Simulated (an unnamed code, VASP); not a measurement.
## ZnBr2: VASP beside the unnamed code

One calculation is typed for both programs; each brings its own data sets. How far apart do they land? The cell is generated by rule, not measured, and may not be a known phase. The cell is taken from a series of runs on this material, whose earlier steps may have relaxed, scaled, displaced or heated it; both programs get it as it stands.

Main program and level: unnamed code; plane waves, with VASP 6.6.1 beside it; PBE.

The structure was built from a prototype and need not be the compound's stable phase.

**1. Set-up**

Symmetry: Fm-3m, No. 225, cubic system. Conventional cell: a = 6.759 Å, b = 6.759 Å, c = 6.759 Å, α = 90.00°, β = 90.00°, γ = 90.00°. Nearest to Zn lie 8 Br at 2.93 Å. Nearest to Br lie 4 Zn at 2.93 Å. Farther neighbours and most contacts between anions are not listed.

**2. The unnamed code: zone-centre phonons, PBE**

The unnamed code runs on its default PAW (the set named soft_2) files.

Second derivatives magnify differences that forces hide, and they need a tight electronic threshold.

File input.yaml:

```yaml
crystal:
  lattice:
    - [0.0, 3.3795944812, 3.3795944812]
    - [3.3795944812, 0.0, 3.3795944812]
    - [3.3795944812, 3.3795944812, 0.0]
  atoms:
    - { symbol: Zn, position: [0.0, 0.0, 0.0] }
    - { symbol: Br, position: [0.25, 0.25, 0.25] }
    - { symbol: Br, position: [0.75, 0.75, 0.75] }
kpoints:
  mp_grid: { grid: [12, 12, 12] }
hamiltonian:
  xc: pbe
scf:
  occupations: { method: methfessel_paxton, width: 0.15 }
output:
  eigenvalues: true
phonons:
  method: dfpt
  qmesh: [4, 4, 4]
  temperatures: { t_max: 1000, t_step: 50 }
  qpath:
    path:
      - [[0.0, 0.0, 0.0], [0.5, 0.0, 0.5], [0.625, 0.25, 0.625]]
      - [[0.375, 0.375, 0.75], [0.0, 0.0, 0.0], [0.5, 0.5, 0.5], [0.5, 0.25, 0.75], [0.5, 0.0, 0.5]]
    npoints: 10
```

Started as:

```
$ dft run input.yaml --threads 4 --pin off --max-ram 7168MiB --backend cpu --events-out ev --progress --plain --runs-dir out
```

Numbers of over 12 decimals in the logs are rounded to 6 here.

Log:

```text
Warning: phonons: the dynamical matrix that this run interpolates holds no multipole term above the dipole-dipole one, and a site of this crystal is no centre of inversion, so its interpolated transverse optical and acoustic branches and sound speeds can stay off near Gamma, and the density of states and the thermodynamics with them. What a run solves at a wave vector of phonons.qpoints, Gamma apart, where the deck admits one, is free of this, and under fd what a larger phonons.supercell samples
Engine: dft, aarch64-unknown-linux-gnu
Pseudopotentials: kind: paw
Pseudopotential: Zn, paw, valence charge 12, recommended cutoff 420 eV (normal), Zn.paw
Pseudopotential: Br, paw, valence charge 7, recommended cutoff 420 eV (normal), Br.paw
Functional definition: PBE
  parameter kappa = 0.804
  parameter beta = 0.066725
  exchange = pbe_x(kappa = kappa, mu = beta*pi^2/3)
  correlation = pbe_c(beta = beta)
Crystal: 3 atoms, lattice volume = 77.201 Å³
Basis set: ecut = 420 eV, 1459 PW (Γ), exchange–correlation on 64×64×64 points (8 copies of the dense FFT grid, shifted against one another)
Bands: 17, of which v1, the nominal top of the filled ones, is band 13 counted from 1 (12 counted from 0)
Symmetry: 48 space group operations
k-points: 72 of 1728
Non-local potential: Zn, projectors of the file, l = 0: 2, l = 1: 2, l = 2: 3, l = 3: 1
Non-local potential: Br, projectors of the file, l = 0: 2, l = 1: 2, l = 2: 2
PAW form: soft (Blöchl's): semilocal exchange-correlation on the pseudo side does not see the compensation charge
PAW one-centre angular grid: Zn, 590 points (default); XC on 64 Gauss nodes
PAW one-centre angular grid: Br, 110 points (default); XC on 64 Gauss nodes
Initial density: superposition of atomic densities (neutral atoms: chi_scale 0, normalization atom), corrected by the library's trained network
Initial wavefunctions: pseudopotential atomic-orbital guess
Functional: x = pbe(κ = 0.804, μ = 0.219515), c = pbe(β = 0.066725)
SCF iter   1: F=—  HF=-8886.328474 eV  |F-HF|=—  |Δ(HF+E_count)|=         —  Δρ=2.70e-3  dr2=4.55e-3  ethr=1.77e-3  ⟨swp⟩=5.6  Hψ=6353  notcnv=0
preconditioner: auto → none  [insulator: Δε(μ)=0.154 eV  Ē_g=10.843 eV  σ=0.150 eV  W_gap=0.64  n_scr=14 (ndim 8)  ℏωp=21.5 eV  f_vac=0.061  D(μ)=0.24/eV (n_scr^D=0)  ε∞_Penn≈4.9]
SCF iter   2: F=—  HF=-8886.327175 eV  |F-HF|=—  |Δ(HF+E_count)|=   1.30e-3  S|Δr|=    0.00e0  Δρ=6.08e-4  dr2=3.88e-4  ethr=1.75e-5  ⟨swp⟩=2.2  Hψ=2788  notcnv=0
SCF iter   3: F=—  HF=-8886.327063 eV  |F-HF|=—  |Δ(HF+E_count)|=   1.13e-4  S|Δr|=    0.00e0  Δρ=2.76e-4  dr2=5.30e-5  ethr=1.49e-6  ⟨swp⟩=2.6  Hψ=2360  notcnv=0
SCF iter   4: F=—  HF=-8886.327137 eV  |F-HF|=—  |Δ(HF+E_count)|=   7.46e-5  S|Δr|=    0.00e0  Δρ=1.70e-4  dr2=3.53e-5  ethr=2.04e-7  ⟨swp⟩=2.0  Hψ=2027  notcnv=0
SCF iter   5: F=—  HF=-8886.327126 eV  |F-HF|=—  |Δ(HF+E_count)|=   1.18e-5  S|Δr|=    0.00e0  Δρ=5.36e-5  dr2=2.52e-6  ethr=1.36e-7  ⟨swp⟩=2.7  Hψ=2022  notcnv=0
SCF iter   6: F=—  HF=-8886.327126 eV  |F-HF|=—  |Δ(HF+E_count)|=   7.57e-7  S|Δr|=    0.00e0  Δρ=1.13e-5  dr2=1.88e-7  ethr=9.69e-9  ⟨swp⟩=2.3  Hψ=2125  notcnv=0
SCF iter   7: F=—  HF=-8886.327126 eV  |F-HF|=—  |Δ(HF+E_count)|=   2.50e-8  S|Δr|=    0.00e0  Δρ=6.66e-6  dr2=5.49e-8  ethr=7.22e-10  ⟨swp⟩=2.7  Hψ=1962  notcnv=0
SCF iter   8: F=—  HF=-8886.327126 eV  |F-HF|=—  |Δ(HF+E_count)|=   1.39e-8  S|Δr|=    0.00e0  Δρ=1.22e-6  dr2=1.72e-9  ethr=2.11e-10  ⟨swp⟩=2.8  Hψ=2136  notcnv=0
SCF iter   9: F=—  HF=-8886.327126 eV  |F-HF|=—  |Δ(HF+E_count)|=  5.06e-10  S|Δr|=    0.00e0  Δρ=1.91e-7  dr2=4.27e-11  ethr=6.63e-12  ⟨swp⟩=2.4  Hψ=2151  notcnv=0
SCF iter  10: F=-8886.327126 eV  HF=-8886.327126 eV  |F-HF|=0.00e0  |Δ(HF+E_count)|=  1.27e-11  S|Δr|=    0.00e0  Δρ=4.85e-9  dr2=2.11e-14  ethr=1.00e-12  ⟨swp⟩=6.3  Hψ=6199  notcnv=0
SCF 1 converged in 10 iterations: F = -8886.327126 eV  dr2 = 2.11e-14
  greatest PAW one-centre occupation: 0.989 electrons in one spin orbital (limit 2), on the Zn atom at site 0 (counted from 0), in its partial waves of l = 2
Initial density: read from a saved state, or passed on in memory by an earlier SCF of this step, an earlier step, the calling program or the single point that the run made first
iter 1 solved again at ethr=2.07e-6 eV; its pass at ethr=3.10e-3 eV (dr2=5.38e-4 eV) is discarded
SCF iter   1: F=—  HF=-8886.327126 eV  |F-HF|=—  |Δ(HF+E_count)|=         —  Δρ=2.90e-6  dr2=2.17e-9  ethr=2.07e-6  ⟨swp⟩=3.2  Hψ=9757  notcnv=0
eigensolver tolerance schedule: the retry pair's looser diagonalisation over-reported the residual by 247718.37 of it (diagonalisation noise at an unbounded share of the residual, at the tolerance the schedule requests for it); recorded, not acted on — ethr = c·dr2/N_el stays at c = 1.0e-1
preconditioner: auto → none  [insulator: Δε(μ)=0.138 eV  Ē_g=10.819 eV  σ=0.150 eV  W_gap=0.61  n_scr=14 (ndim 8)  ℏωp=21.5 eV  f_vac=0.063  D(μ)=0.26/eV (n_scr^D=0)  ε∞_Penn≈5.0]
SCF iter   2: F=—  HF=-8886.327126 eV  |F-HF|=—  |Δ(HF+E_count)|=   1.50e-7  S|Δr|=    0.00e0  Δρ=2.89e-6  dr2=3.32e-9  ethr=8.36e-12  ⟨swp⟩=4.6  Hψ=4220  notcnv=0
SCF iter   3: F=—  HF=-8886.327126 eV  |F-HF|=—  |Δ(HF+E_count)|=   1.74e-9  S|Δr|=    0.00e0  Δρ=1.28e-6  dr2=4.56e-10  ethr=8.36e-12  ⟨swp⟩=2.0  Hψ=1600  notcnv=0
[...]
NSCF: frozen V_eff on 72 k-points
NSCF: frozen V_eff on 163 k-points
DFPT response loops at q = (0, 0, 0) (fractional): preconditioner auto → Kerker (q_TF=auto, 2.276 Å⁻¹) (partly filled bands, converged f_vac=0.063); β = 1.00, the filter's whole step (`scf.mixing.beta` (0.50) is not read by the response loops under this deck's `scf.mixing.preconditioner`; to damp them name `kerker` or `kerker_dos`, under which they read `scf.mixing.beta`, and type it under 1.00, their step now; both keys bind the ground state too); Broyden in place of MSR1
NSCF: frozen V_eff on 1872 k-points
DFPT response loops at q = (0, 0, 0.25) (fractional): mixed as the last ones told, above
NSCF: frozen V_eff on 952 k-points
DFPT response loops at q = (0, 0, -0.5) (fractional): mixed as the last ones told, above
NSCF: frozen V_eff on 1020 k-points
DFPT response loops at q = (0, 0.25, 0.25) (fractional): mixed as the last ones told, above
NSCF: frozen V_eff on 3456 k-points
DFPT response loops at q = (0, 0.25, -0.5) (fractional): mixed as the last ones told, above
NSCF: frozen V_eff on 1872 k-points
DFPT response loops at q = (0, 0.25, -0.25) (fractional): mixed as the last ones told, above
NSCF: frozen V_eff on 560 k-points
DFPT response loops at q = (0, -0.5, -0.5) (fractional): mixed as the last ones told, above
NSCF: frozen V_eff on 1020 k-points
DFPT response loops at q = (0.25, -0.5, -0.25) (fractional): mixed as the last ones told, above
SCF converged after 10 iterations
Stability not checked: this state was not tested for a lower state beside it, because cold or Methfessel-Paxton smearing, or corrected tetrahedra, fill the levels in a way that the test cannot read (fill_not_monotonic; see scf.lower_state_search)
Free energy (F): -8886.327126 eV
Harris-Foulkes:  -8886.327126 eV  (|F-HF|=0.00e0)
Internal energy: -8886.329166 eV  (E = F + TS)
E sigma→0 (E₀):  -8886.327636 eV
Entropy (-TS):   0.002040 eV (0.680 meV/atom)
Fermi energy:    4.538012 eV
--- Per-component energies (eV) ---
  E_band       = -34.614659
  E_kinetic    = 395.634556
  E_local      = -2434.370275  (includes V_loc(G=0)·N_el)
  E_nonlocal   = 760.681983
  E_hartree    = 964.544798
  E_xc         = -662.481503
  E_vxc        = -254.369739  (∫ρ·V_xc dr)
  E_paw        = -6327.698831  (= ΣΔE_a)
  E_vpaw       = -431.280369  (= ΣTr[D̂ρ^β])
  E_aug_tail   = -0.000411  (compensation charges beyond the density's cutoff)
  E_ewald      = -1582.639484
  E_smearing   = 0.002040  (= −TS)
  E_closure    = -0.000000  (closes the sum)
  Σ components = -8886.327126   (vs F -8886.327126, Δ=0.00e0)
--- Band table (eV; the first three rows and the last of 72) ---
  k-point 0: bands = [... 9 lower, 1.8792, 3.4241, 3.4241, 3.4241, 4.0783, 8.7182, 8.7182, 8.7182]
  k-point 1: bands = [... 9 lower, 1.8765, 2.9364, 3.3690, 3.3690, 4.6535, 8.7646, 8.8171, 8.8171]
  k-point 2: bands = [... 9 lower, 1.8730, 2.4386, 3.2188, 3.2188, 5.4155, 8.9890, 9.1043, 9.1043]
  k-point 71: bands = [... 9 lower, 2.0945, 2.0945, 4.3309, 4.3703, 6.2067, 10.3599, 11.0918, 11.0918]
--- Phonons (Γ-DFPT): 2 representative perturbations + reference (Σ response iterations 7) ---
  ASR residual: 1.969e-5 → 0.000e0 eV/Å²; symmetrization residual: 9.958e-7 eV/Å²
  ASR residual per site (eV/Å²): 9.95e-6 1.97e-5 1.97e-5
  Γ frequencies (cm⁻¹): -76.51 -76.51 -76.51 0.00 0.00 0.00 112.21 112.21 112.21
--- Phonons (arbitrary-q DFPT): 8 irreducible q on the 4×4×4 mesh ---
  q = [0.0000, 0.0000, 0.0000] (star 1, of the zone-centre solve; hermiticity 9.49e-7, symmetrization 5.50e-12): -76.51 -76.51 -76.51 -0.00 0.00 0.00 112.21 112.21 112.21
  q = [0.0000, 0.0000, 0.2500] (star 8, 2 solved perturbations on 936 of 1728 k-point pairs; hermiticity 7.46e-7, symmetrization 1.35e-7): -77.67 -77.67 -30.36 51.27 51.27 107.03 109.11 109.11 124.42
  q = [0.0000, 0.0000, -0.5000] (star 4, 2 solved perturbations on 476 of 1728 k-point pairs; hermiticity 8.58e-6, symmetrization 7.58e-6): -81.21 -81.21 -47.75 85.35 85.35 96.51 96.51 103.53 120.09
  q = [0.0000, 0.2500, 0.2500] (star 6, 4 solved perturbations in 1608 linear systems a pass and spin channel, the states on 510 of 1728 k-point pairs; hermiticity 1.67e-6, symmetrization 2.30e-8): -88.83 -88.83 -59.88 -59.88 -33.30 97.16 130.69 132.18 132.18
  q = [0.0000, 0.2500, -0.5000] (star 24, 4 solved perturbations in 5328 linear systems a pass and spin channel, the states on 1728 of 1728 k-point pairs; hermiticity 4.71e-7, symmetrization 3.34e-9): -105.25 -83.98 -82.90 -58.02 -53.37 94.36 132.05 134.48 147.85
  q = [0.0000, 0.2500, -0.2500] (star 12, 4 solved perturbations in 2892 linear systems a pass and spin channel, the states on 936 of 1728 k-point pairs; hermiticity 1.28e-6, symmetrization 8.17e-7): -101.10 -76.81 -76.60 33.73 57.85 86.51 108.12 122.12 145.54
  q = [0.0000, -0.5000, -0.5000] (star 3, 4 solved perturbations in 886 linear systems a pass and spin channel, the states on 280 of 1728 k-point pairs; hermiticity 1.97e-7, symmetrization 1.14e-7): -145.49 -104.28 -104.28 -80.97 -80.97 124.75 144.43 144.43 160.93
  q = [0.2500, -0.5000, -0.2500] (star 6, 4 solved perturbations in 1544 linear systems a pass and spin channel, the states on 510 of 1728 k-point pairs; hermiticity 1.88e-6, symmetrization 9.39e-7): -127.31 -119.69 -79.13 -43.41 -43.41 103.08 103.08 152.87 155.19
  sum rule: each row above includes the acoustic sum rule's correction from the zone centre's row sums; it moved no ω² by more than (0.26 cm⁻¹)²
  mesh force constants: q→R imaginary residual 2.03e-17; ASR residual 1.969e-5 → 0.000e0 eV/Å²; symmetrization residual 1.776e-15 eV/Å²
  interpolated dispersion: 62 rows × 9 modes
  density of states and harmonic sums: on the 16×16×16 q-mesh, interpolated from the force constants of a 4×4×4 supercell (no non-analytic term)
  largest difference from the sums on the solved wave vectors: F 2.55e-2 eV, S 2.97e-5 and C_V 5.79e-6 eV/K
  zero-point energy: 0.032463 eV/cell   skipped modes (ω ≤ 0): 608, of them read as no rigid motion or as one in doubt: 605 (4.216e0 modes/cell left out, lowest -145.49 cm⁻¹)   left out of the sums: 4.69e-1 of the cell's modes: C_V's classical limit lies that fraction below 3 k_B per atom; for a crystal, a wire or a layer, F and S can be off by more, and a phonons.interpolated_qmesh denser along its periods is the remedy for the sampling
```

The job ended after 9.3 min (4 threads of Arm Neoverse V2, shared host).

The column dr2 measures how far the density is from self-consistency, as an energy; F and HF (Harris–Foulkes) agree once it is small.

(Part 1 of 2 ends here.)

[Lines on the potential files, build, host, timing and source positions are cut from VASP's logs without a mark.]

[Logs are printed without paths, hosts, clocks, repeated set-up lines and the standing remarks that a program may print on its own settings, such as how far it seeks lower states.]

[Hosts, paths, dates, database ids (printed as entryN), source tags and the programs' standing remarks are cut or masked in the printed files.]

[VASP runs that did not converge can be left out without a line of their own.]
